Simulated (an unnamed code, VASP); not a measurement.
# Cross-check of Ta2SNO (Ta2NOS MXene, 2 layers, AB) between VASP and the unnamed code, part 2 of 2

Aim: how closely do two programs agree when they are given the same cell, functional and k mesh? Of the first pair: The structure shown is the start of the unnamed-code relaxation below; VASP solves that cell, so the two are compared at the walk's first step.

VASP 6.6.1 and the unnamed code.

So far: The structure; the unnamed code: relaxation, PBE with D4.

## 3. VASP: single point, PBE with D4, start cell, pair 1

Level of this step: PBE with D4, zero-moment start; plane waves and PAW (S, Ta_pv, N, O) (VASP).

The same cell, functional, mesh and smearing now go to VASP, with its own data sets.

Lines of VASP's logs that name or quote its potential files are left out.

INCAR

```
SYSTEM = Ta2SNO
PREC = Accurate
ENCUT = 520
EDIFF = 1E-06
NELM = 200
ISMEAR = -1
SIGMA = 0.05
LREAL = .FALSE.
ALGO = Normal
GGA = PE
IVDW = 13
NBANDS = 54
ISPIN = 2
MAGMOM = 0 -0 -0 -0 0 0 0 -0 -0 0
LASPH = .TRUE.
LMAXMIX = 4
LORBIT = 11
LWAVE = .FALSE.
LCHARG = .FALSE.
ISIF = 2
LDIPOL = .TRUE.
IDIPOL = 3
DIPOL = 0.5 0.5 0.503
LVHAR = .TRUE.
GGA_COMPAT = .FALSE.
NELMDL = -8
KPAR = 2
```

POSCAR

```
Ta2SNO
1.0
    3.1545800000      0.0000000000      0.0000000000
   -1.5772900000      2.7319460000      0.0000000000
    0.0000000000      0.0000000000     59.0158520000
S Ta N O
2 4 2 2
Direct
    0.3333334553      0.6666669107      0.3812534978
    0.6666667886      0.3333335774      0.5249932849
    0.6666667886      0.3333335774      0.4122175174
    0.3333334553      0.6666669107      0.4543998619
    0.0000001220      0.0000002440      0.5559573045
    0.6666667886      0.3333335774      0.5981396490
    0.0000001220      0.0000002440      0.4333086981
    0.3333334553      0.6666669107      0.5770484683
    0.6666667886      0.3333335774      0.4750067151
    0.0000001220      0.0000002440      0.6187465022
```

KPOINTS

```
Automatic mesh
0
Gamma
10 10 1
0 0 0
```

The projector-augmented-wave data sets are S, Ta_pv, N and O (PBE family, release 64).

The run is started by

```console
mpirun -np 2 vasp_std
```

Numbers of over 12 decimals in the logs are rounded to 6 here.

The log of the run:

```text
[banner, memory and clock lines left out]
running    2 mpi-ranks, on    1 nodes
 distrk:  each k-point on    1 cores,    2 groups
 distr:  one band on    1 cores,    1 groups

 POSCAR found type information on POSCAR S TaN O
 POSCAR found :  4 types and      10 ions
 LDA part: xc-table for (Slater+PW92), standard interpolation
|                                                                             |
|           W    W    AA    RRRRR   N    N  II  N    N   GGGG   !!!           |
|           W    W   A  A   R    R  NN   N  II  NN   N  G    G  !!!           |
|           W    W  A    A  R    R  N N  N  II  N N  N  G       !!!           |
|           W WW W  AAAAAA  RRRRR   N  N N  II  N  N N  G  GGG   !            |
|           WW  WW  A    A  R   R   N   NN  II  N   NN  G    G                |
|           W    W  A    A  R    R  N    N  II  N    N   GGGG   !!!           |
|                                                                             |
|     One of the lattice vectors is very long (>50 A), but AMIN is rather     |
|     large. This can spoil convergence since charge sloshing might occur     |
|     along the long lattice vector. If problems with convergence are         |
|     observed, try to decrease AMIN to a smaller value (e.g. 0.01).          |
|     Note: This warning only applies if the self-consistency cycle is        |
|     used.                                                                   |
|                                                                             |

 POSCAR, INCAR and KPOINTS ok, starting setup
 FFT: planning ... GRIDC
 FFT: planning ... GRID_SOFT
 FFT: planning ... GRID
 WAVECAR not read
 entering main loop
       N       E                     dE             d eps       ncg     rms          rms(c)
DAV:   1     0.661279438200E+03    0.66128E+03   -0.38156E+04  3704   0.118E+03
DAV:   2    -0.284903488709E+02   -0.68977E+03   -0.66454E+03  3902   0.297E+02
DAV:   3    -0.104555609324E+03   -0.76065E+02   -0.74415E+02  3656   0.934E+01
DAV:   4    -0.107533923842E+03   -0.29783E+01   -0.29400E+01  3930   0.196E+01
DAV:   5    -0.107621210273E+03   -0.87286E-01   -0.86760E-01  3944   0.312E+00
DAV:   6    -0.107624589698E+03   -0.33794E-02   -0.33740E-02  3894   0.636E-01
DAV:   7    -0.107624742360E+03   -0.15266E-03   -0.15254E-03  4058   0.125E-01
DAV:   8    -0.107624748237E+03   -0.58771E-05   -0.58763E-05  3912   0.254E-02    0.434E+01
DAV:   9    -0.966367930284E+02    0.10988E+02   -0.62014E+01  3660   0.367E+01    0.200E+01
DAV:  10    -0.298618923650E+03   -0.20198E+03   -0.91463E+02  4960   0.529E+01    0.764E+01
DAV:  11    -0.124319890686E+03    0.17430E+03   -0.12509E+02  4008   0.321E+01    0.362E+01
DAV:  12    -0.959155069854E+02    0.28404E+02   -0.67104E+01  3840   0.190E+01    0.132E+01
DAV:  13    -0.112752311402E+03   -0.16837E+02   -0.80348E+01  4008   0.316E+01    0.179E+01
DAV:  14    -0.984424674812E+02    0.14310E+02   -0.78887E+01  4090   0.188E+01    0.896E+00
[...]
DAV:  29    -0.949547002248E+02    0.99355E-03   -0.33634E-03  4036   0.224E-01    0.957E-02
DAV:  30    -0.949550713998E+02   -0.37117E-03   -0.53382E-04  3744   0.103E-01    0.112E-01
DAV:  31    -0.949544977072E+02    0.57369E-03   -0.91541E-04  3734   0.141E-01    0.559E-02
DAV:  32    -0.949544993042E+02   -0.15970E-05   -0.24302E-04  3952   0.501E-02    0.399E-02
DAV:  33    -0.949545704858E+02   -0.71182E-04   -0.50068E-05  3732   0.320E-02    0.424E-02
DAV:  34    -0.949545218183E+02    0.48667E-04   -0.16340E-04  3688   0.555E-02    0.310E-02
DAV:  35    -0.949545588713E+02   -0.37053E-04   -0.30966E-05  3696   0.234E-02    0.298E-02
DAV:  36    -0.949545597783E+02   -0.90702E-06   -0.59084E-06  3496   0.936E-03
   1 F= -.97402918E+02 E0= -.97388707E+02  d E =-.284238E-01  mag=    -0.0014
```

Parts of OUTCAR (step 3):

```text
ion  position               nearest neighbor table
   1  0.333  0.667  0.381-   3 2.58   3 2.58   3 2.58
   2  0.667  0.333  0.525-   5 2.58   5 2.58   5 2.58
   3  0.667  0.333  0.412-   7 2.21   7 2.21   7 2.21   1 2.58   1 2.58   1 2.58   4 3.08   4 3.08
                             4 3.08
   4  0.333  0.667  0.454-   9 2.19   9 2.19   9 2.19   7 2.21   7 2.21   7 2.21   3 3.08   3 3.08
                             3 3.08
   5  0.000  0.000  0.556-   8 2.21   8 2.21   8 2.21   2 2.58   2 2.58   2 2.58   6 3.08   6 3.08
                             6 3.08
   6  0.667  0.333  0.598-  10 2.19  10 2.19  10 2.19   8 2.21   8 2.21   8 2.21   5 3.08   5 3.08
                             5 3.08
   7  0.000  0.000  0.433-   4 2.21   4 2.21   4 2.21   3 2.21   3 2.21   3 2.21
   8  0.333  0.667  0.577-   5 2.21   5 2.21   5 2.21   6 2.21   6 2.21   6 2.21
   9  0.667  0.333  0.475-   4 2.19   4 2.19   4 2.19
  10  0.000  0.000  0.619-   6 2.19   6 2.19   6 2.19

  LATTYP: Found a hexagonal cell.
 ALAT       =     3.1545800000
 C/A-ratio  =    18.7079902871

 Subroutine GETGRP returns: Found  6 space group operations
 (whereof  6 operations were pure point group operations)

The static configuration has the point symmetry C_3v.

 Found     14 irreducible k-points:

   k-points           NKPTS =     14   k-points in BZ     NKDIM =     14   number of bands    NBANDS=     54

   dimension x,y,z NGX =    24 NGY =   24 NGZ =  448
   dimension x,y,z NGXF=    48 NGYF=   48 NGZF=  896

   ENCUT  =  520.0 eV  38.22 Ry    6.18 a.u.   5.87  5.87109.73*2*pi/ulx,y,z

   NELECT =      78.0000    total number of electrons

 k-points in reciprocal lattice and weights: Automatic mesh
   0.00000000  0.00000000  0.00000000       0.010
   0.10000000  0.00000000  0.00000000       0.060
   0.20000000  0.00000000  0.00000000       0.060
   0.30000000  0.00000000  0.00000000       0.060
   0.40000000  0.00000000  0.00000000       0.060
   0.50000000  0.00000000  0.00000000       0.030
   0.10000000  0.10000000  0.00000000       0.060
   0.20000000  0.10000000  0.00000000       0.120
   0.30000000  0.10000000  0.00000000       0.120
[...]
0.40000000  0.20000000  0.00000000       0.060
   0.30000000  0.30000000  0.00000000       0.060

 dipolmoment           0.000000      0.000000      0.040016 electrons x Angstroem

 average (electrostatic) potential at core
       1 -93.9427       2 -93.9134       3 -46.2393       4 -46.9922       5 -46.2274
       6 -46.9943       7 -73.2447       8 -73.2290       9 -78.6753      10 -78.5850

 E-fermi :  -2.2583

 spin component 1
 k-point     1 :       0.0000    0.0000    0.0000
  band No.  band energies     occupation
    ...
     38      -3.0803      1.00000
     39      -2.7831      0.99997
     40      -2.7831      0.99997
     41      -2.7556      0.99995
     42      -2.7556      0.99995
     43      -1.5593      0.00000
     44      -1.4833      0.00000
     45      -1.0154      0.00000
     46      -1.0154      0.00000
     47      -0.9939      0.00000
    ...

 k-point     2 :       0.1000    0.0000    0.0000
  band No.  band energies     occupation
    ...
     38      -3.3242      1.00000
     39      -2.5502      0.99709
     40      -2.4886      0.99011
     41      -2.4517      0.97952
     42      -2.4441      0.97625
     43      -1.4245      0.00000
     44      -1.3709      0.00000
     45      -0.8745      0.00000
     46      -0.8371      0.00000
     47      -0.8337      0.00000
    ...

 k-point     3 :       0.2000    0.0000    0.0000
  band No.  band energies     occupation
    ...
     34      -4.8355      1.00000
     35      -4.1307      1.00000
     36      -4.0554      1.00000
     37      -3.6949      1.00000
     38      -3.6676      1.00000
     39      -2.1806      0.17445
     40      -2.0563      0.01730
     41      -2.0518      0.01582
     42      -2.0266      0.00962
     43      -1.4870      0.00000
    ...

 k-point     4 :       0.3000    0.0000    0.0000
  band No.  band energies     occupation
    ...
     34      -5.4435      1.00000
     35      -4.7391      1.00000
     36      -4.5827      1.00000
     37      -3.7987      1.00000
     38      -3.7656      1.00000
     39      -1.7711      0.00006
     40      -1.7074      0.00002
     41      -1.4690      0.00000
     42      -1.3545      0.00000
     43      -1.3307      0.00000
    ...

 k-point     5 :       0.4000    0.0000    0.0000
  band No.  band energies     occupation
    ...
     34      -5.4963      1.00000
     35      -5.0451      1.00000
     36      -4.7995      1.00000
     37      -3.8946      1.00000
     38      -3.8598      1.00000
     39      -1.8452      0.00026
     40      -1.7992      0.00010
     41      -0.7182      0.00000
     42      -0.6739      0.00000
     43      -0.4688      0.00000
    ...

 k-point     6 :       0.5000    0.0000    0.0000
  band No.  band energies     occupation
    ...
     34      -5.4634      1.00000
     35      -5.1049      1.00000
     36      -4.8036      1.00000
     37      -3.9293      1.00000
     38      -3.8938      1.00000
     39      -1.9199      0.00115
     40      -1.8765      0.00048
     41      -0.1613      0.00000
     42      -0.1331      0.00000
     43      -0.0712      0.00000
    ...

  DFT-D4 for vdW energy calculation

  Edisp (eV):   -2.44836

  Total      -4.85123    -4.85122   -22.30074     0.00000     0.00000     0.00000
  in kB     -15.28198   -15.28198   -70.25018     0.00000     0.00000     0.00000
  external pressure =      -33.60 kB  Pullay stress =        0.00 kB

  energy-cutoff  :      520.00
  volume of cell :      508.61
      direct lattice vectors                 reciprocal lattice vectors
     3.154580000  0.000000000  0.000000000     0.316999410  0.183019723  0.000000000
    -1.577290000  2.731946000  0.000000000     0.000000000  0.366039446  0.000000000
     0.000000000  0.000000000 59.015852000     0.000000000  0.000000000  0.016944600

 POSITION                                       TOTAL-FORCE (eV/Angst)
 -----------------------------------------------------------------------------------
     -0.00000      1.82130     22.50000         0.000000     -0.000000      2.505770
      1.57729      0.91065     30.98293         0.000000     -0.000000      2.654547
      1.57729      0.91065     24.32737        -0.000000      0.000000     -1.209970
     -0.00000      1.82130     26.81679        -0.000000      0.000000      0.201667
      0.00000      0.00000     32.81029        -0.000000      0.000000     -1.318511
      1.57729      0.91065     35.29972         0.000000     -0.000000      0.453878
      0.00000      0.00000     25.57208         0.000000     -0.000000      0.642569
     -0.00000      1.82130     34.05501         0.000000     -0.000000      0.666029
      1.57729      0.91065     28.03293        -0.000000      0.000000     -2.262425
      0.00000      0.00000     36.51585         0.000000     -0.000000     -2.333555
 -----------------------------------------------------------------------------------
    total drift:                                0.000001     -0.003619     -0.000615

  FREE ENERGIE OF THE ION-ELECTRON SYSTEM (eV)
  ---------------------------------------------------
  free  energy   TOTEN  =       -97.4029184950 eV

  energy  without entropy=      -97.3744946970  energy(sigma->0) =      -97.38870660

 vacuum level on the upper side and lower side of the slab         3.664         2.827

 total charge
# of ion       s       p       d       tot
------------------------------------------
    1        1.368   2.310   0.000   3.677
    2        1.373   2.299   0.000   3.672
    3        0.277   6.199   2.357   8.833
    4        0.269   6.206   2.252   8.727
    5        0.278   6.200   2.354   8.833
    6        0.270   6.207   2.244   8.721
    7        1.234   2.503   0.000   3.737
    8        1.235   2.502   0.000   3.737
    9        1.572   3.379   0.000   4.952
   10        1.572   3.373   0.000   4.945
--------------------------------------------------
tot          9.450  41.179   9.206  59.835

 magnetization (x)
# of ion       s       p       d       tot
------------------------------------------
    1       -0.000  -0.000   0.000  -0.000
    2        0.000   0.000   0.000   0.000
    3        0.000   0.000   0.000   0.000
    4       -0.000  -0.000  -0.000  -0.000
    5       -0.000  -0.000  -0.000  -0.000
    6       -0.000  -0.000  -0.000  -0.000
    7        0.000   0.000   0.000   0.000
    8        0.000   0.000   0.000   0.000
    9        0.000   0.000   0.000   0.000
   10        0.000   0.000   0.000   0.000
--------------------------------------------------
tot          0.000   0.000  -0.000  -0.000

[... 6 further parts left out ...]
```

## 4. Side by side

Known differences besides the potentials themselves: the unnamed code cuts the interaction across the vacuum, VASP repeats the sheet with a dipole correction (LDIPOL); the data sets hold 86 valence electrons in the unnamed code (on its default PAW (the set named soft_2) files) and 78 in VASP; the cutoff is 420 eV in the unnamed code and 520 eV in VASP. Total energies have different zeros and are not compared.

Forces (eV/Å; atoms numbered as in POSCAR):

| atom | unnamed code x, y, z | VASP x, y, z |
| --- | --- | --- |
| S1 | 0.000, 0.000, 2.499 | 0.000, 0.000, 2.506 |
| S2 | 0.000, 0.000, 2.643 | 0.000, 0.000, 2.655 |
| Ta3 | 0.000, 0.000, -1.186 | 0.000, 0.000, -1.210 |
| Ta4 | 0.000, 0.000, 0.220 | 0.000, 0.000, 0.202 |
| Ta5 | 0.000, 0.000, -1.292 | 0.000, 0.000, -1.319 |
| Ta6 | 0.000, 0.000, 0.467 | 0.000, 0.000, 0.454 |
| N7 | 0.000, 0.000, 0.636 | 0.000, 0.000, 0.643 |
| N8 | 0.000, 0.000, 0.661 | 0.000, 0.000, 0.666 |
| O9 | 0.000, 0.000, -2.290 | 0.000, 0.000, -2.262 |
| O10 | 0.000, 0.000, -2.358 | 0.000, 0.000, -2.334 |

The forces differ by 11 meV/Å r.m.s., which is 1.1 % of the r.m.s. force of 0.969 eV/Å (both taken over all components). VASP's last cycles still show a density residual of 3e-03, so its state may not be settled. Moments aren't recorded for both runs of this pair, so they may hold unlike magnetic states. Where the cell holds vacuum, a pressure given here is an average over it and none of the material.

## 5. The unnamed code: relaxation, PBE with D4

This run makes the geometry at which the two programs are then compared.

The structure compared here is the end of the unnamed-code relaxation.

This is the run of step 2 again, met here at its other cell.

## 6. VASP: single point, PBE with D4, relaxed cell, pair 2

The same cell, functional, mesh and smearing now go to VASP, with its own data sets.

INCAR is that of step 3.

POSCAR

```
Ta2SNO
1.0
    3.1974763605      0.0000000000      0.0000000000
   -1.5987381802      2.7690957562      0.0000000000
    0.0000000000      0.0000000000     59.0158518800
S Ta N O
2 4 2 2
Direct
    0.3333333333      0.6666666667      0.3873788598
    0.6666666666      0.3333333334      0.5276762013
    0.6666666666      0.3333333334      0.4147977915
    0.3333333333      0.6666666667      0.4545740689
    1.0000000000      0.0000000000      0.5550794452
    0.6666666666      0.3333333334      0.5948683580
    1.0000000000      0.0000000000      0.4358156060
    0.3333333333      0.6666666667      0.5761003217
    0.6666666666      0.3333333334      0.4722283667
    1.0000000000      0.0000000000      0.6125524886
```

KPOINTS is that of step 3.

The run is started by

```console
mpirun -np 2 vasp_std
```

The log of the run:

```text
[banner, memory and clock lines left out]
running    2 mpi-ranks, on    1 nodes
[...]
LDA part: xc-table for (Slater+PW92), standard interpolation
 [... a notice as in an earlier step ...]

 POSCAR, INCAR and KPOINTS ok, starting setup
[...]
entering main loop
       N       E                     dE             d eps       ncg     rms          rms(c)
DAV:   1     0.668454907657E+03    0.66845E+03   -0.38137E+04  3736   0.117E+03
DAV:   2    -0.288076751948E+02   -0.69726E+03   -0.67305E+03  3968   0.296E+02
DAV:   3    -0.105844104341E+03   -0.77036E+02   -0.75500E+02  3664   0.942E+01
DAV:   4    -0.108771141740E+03   -0.29270E+01   -0.28968E+01  3896   0.196E+01
[...]
DAV:  30    -0.961046264243E+02   -0.21177E-04   -0.31815E-06  2622   0.528E-03    0.411E-03
DAV:  31    -0.961046357599E+02   -0.93356E-05   -0.23244E-06  3018   0.717E-03    0.186E-03
DAV:  32    -0.961046362281E+02   -0.46820E-06   -0.41505E-07  2014   0.254E-03
   1 F= -.98612545E+02 E0= -.98596537E+02  d E =-.320158E-01  mag=     0.0006
```

Parts of OUTCAR (step 6):

```text
  Edisp (eV):   -2.50791

  Total       0.00001     0.00001    -0.02547     0.00000     0.00000     0.00000
  in kB       0.00004     0.00004    -0.07809     0.00000     0.00000     0.00000
  external pressure =       -0.03 kB  Pullay stress =        0.00 kB

 POSITION                                       TOTAL-FORCE (eV/Angst)
 -----------------------------------------------------------------------------------
     -0.00000      1.84606     22.86149        -0.000000     -0.000000      0.007528
      1.59874      0.92303     31.14126        -0.000000     -0.000000      0.011189
      1.59874      0.92303     24.47965        -0.000000      0.000000     -0.028509
     -0.00000      1.84606     26.82708        -0.000000      0.000000     -0.010170
      0.00000      0.00000     32.75849        -0.000000      0.000000     -0.032040
      1.59874      0.92303     35.10666         0.000000      0.000000      0.006836
      0.00000      0.00000     25.72003         0.000000     -0.000000      0.005883
     -0.00000      1.84606     33.99905         0.000000     -0.000000      0.003488
      1.59874      0.92303     27.86896         0.000000      0.000000      0.022781
      0.00000      0.00000     36.15031        -0.000000     -0.000000      0.013013
 -----------------------------------------------------------------------------------
    total drift:                                0.000001     -0.000001     -0.000024

  FREE ENERGIE OF THE ION-ELECTRON SYSTEM (eV)
  ---------------------------------------------------
  free  energy   TOTEN  =       -98.6125450927 eV

  energy  without entropy=      -98.5805292736  energy(sigma->0) =      -98.59653718

 magnetization (x)
# of ion       s       p       d       tot
------------------------------------------
    1        0.000   0.000   0.000   0.000
    2       -0.000   0.000   0.000  -0.000
    3        0.000   0.000   0.000   0.000
    4        0.000   0.000   0.000   0.000
    5        0.000   0.000   0.000   0.000
    6        0.000   0.000   0.000   0.000
    7       -0.000  -0.000   0.000  -0.000
    8       -0.000  -0.000   0.000  -0.000
    9       -0.000  -0.000   0.000  -0.000
   10       -0.000  -0.000   0.000  -0.000
--------------------------------------------------
tot         -0.000  -0.000   0.000   0.000

[... 1 part as in an earlier step ...]

[... 2 further parts left out ...]
[key lines of the parts left out:]
E-fermi :  -1.9902
```

## 7. Comparison

What differs besides the data sets and the points named for the pairs above, as far as they apply: the data sets hold 86 valence electrons in the unnamed code (on its default PAW (the set named soft_2) files) and 78 in VASP. Total energies have different zeros and are not compared.

The largest component of a force difference here is 33 meV/Å. Where the cell holds vacuum, a pressure given here is an average over it and none of the material.

## 8. Outcome

```json
{
 "r.m.s. force difference (single point, PBE with D4, start cell, pair 1)": "1.1 % of the r.m.s. force",
 "r.m.s. force difference (single point, PBE with D4, relaxed cell, pair 2)": "10.0 meV/Å"
}
```

In words: The r.m.s. force difference is 10.0 meV/Å (single point, PBE with D4, relaxed cell, pair 2), within the 12 meV/Å picked in this series as the mark of a large difference. The data sets hold unlike numbers of valence electrons (86 in the unnamed code and 78 in VASP), so part of the differences may come from the potentials. How closely two codes agree says nothing of how well the functional describes the real material.

[Lines on the potential files, build, host, timing and source positions are cut from VASP's logs without a mark.]

[Logs are printed without paths, hosts, clocks, repeated set-up lines and the standing remarks that a program may print on its own settings, such as how far it seeks lower states.]

[Hosts, paths, dates, database ids (printed as entryN), source tags and the programs' standing remarks are cut or masked in the printed files.]

[VASP runs that did not converge can be left out without a line of their own.]
